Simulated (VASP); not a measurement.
Method: PBE GGA, VASP's PBE PAW potentials (set 64) (plane waves; VASP).

VASP ran on this input.

POSCAR:
```
KCl(110) slab
1.0
  4.5122265310   0.0000000000   0.0000000000
  0.0000000000   6.3812514598   0.0000000000
  0.0000000000   0.0000000000  28.7542893731
K Cl
6 6
Direct
  0.0000000000   0.0000000000   0.3038460000
  0.5000000000   0.5000000000   0.3823070000
  0.0000000000   0.0000000000   0.4607690000
  0.5000000000   0.5000000000   0.5392310000
  0.0000000000   0.0000000000   0.6176930000
  0.5000000000   0.5000000000   0.6961540000
  0.5000000000   0.0000000000   0.3823070000
  0.0000000000   0.5000000000   0.3038460000
  0.5000000000   0.0000000000   0.5392310000
  0.0000000000   0.5000000000   0.4607690000
  0.5000000000   0.0000000000   0.6961540000
  0.0000000000   0.5000000000   0.6176930000
```

**KPOINTS**
```
K-points
0
G
 5 3 1
0 0 0
```

INCAR:
```
LDIPOL=.True.
GGA=PE
LREAL=.False.
SYSTEM=KCl(110) slab
IBRION=2
ISMEAR=0
LWAVE=.True.
NELM=100
NELMIN=4
EDIFFG=-0.03   ! ionic stop
EDIFF=1E-5   ! SCF stop (eV)
ISIF=2
NSW=50   ! most ionic steps
SIGMA=0.05
ENCUT=400   ! plane-wave cut-off (eV)
LASPH=.True.
IDIPOL=3
ALGO=Normal
DIPOL=0.5 0.5 0.5
LCHARG=.False.
PREC=Normal
```

POTCAR, in this order: K_sv Cl (PBE.64 set). Program: vasp_std.

Question: Estimate the energy per atom (σ→0), band gap (on the k-mesh).

Answer: 
The energy per atom (σ→0) is -3.329 eV/atom. The band gap (on the k-mesh) is 4.32 eV.

OSZICAR:
```
...
DAV:   1    -0.399501781203E+02    0.21062E-02   -0.10087E+00   684   0.319E+00    0.304E-01
DAV:   2    -0.399530639471E+02   -0.28858E-02   -0.33155E-02   790   0.761E-01    0.138E-01
DAV:   3    -0.399530245057E+02    0.39441E-04   -0.13016E-03   958   0.107E-01    0.964E-02
DAV:   4    -0.399529326446E+02    0.91861E-04   -0.17322E-04   800   0.489E-02    0.625E-02
DAV:   5    -0.399528967056E+02    0.35939E-04   -0.83716E-05   712   0.356E-02    0.268E-02
DAV:   6    -0.399528758289E+02    0.20877E-04   -0.23139E-05   616   0.259E-02    0.664E-03
DAV:   7    -0.399528701606E+02    0.56683E-05   -0.16139E-05   560   0.172E-02
   7 F= -.39952870E+02 E0= -.39952870E+02  d E =-.204693E-02
```

The cell is a thin slab with vacuum, built from KCl (rock salt): (110) face.
